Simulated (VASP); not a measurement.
A 63-atom supercell of GaP (zinc blende) holds P vacancy in charge state +1. It is relaxed twice, with the total moment held at 0 and at 2 μB. Method: PBE GGA, VASP's PBE PAW potentials (set 64) (plane waves; VASP 6.6.1). Run with PREC = Normal, LREAL = Auto, ISYM = 0, NELECT = 250.0, EDIFF = 1E-5, 400 eV cut-off, 1×1×1 Γ-centred mesh, Gaussian smearing of 0.050 eV, potentials Ga P.

The cell is charged, with a uniform compensating background. The supercell is sampled at Γ alone, which is coarse: total energies, pressure and levels can be off, energies of defects by several tenths of an eV.

**Question.** Which spin state lies lower, and by how much?

**Answer.** The state with 0 μB lies lower, by 1.41 eV.

The cell is a supercell with a defect, built from GaP (zinc blende).
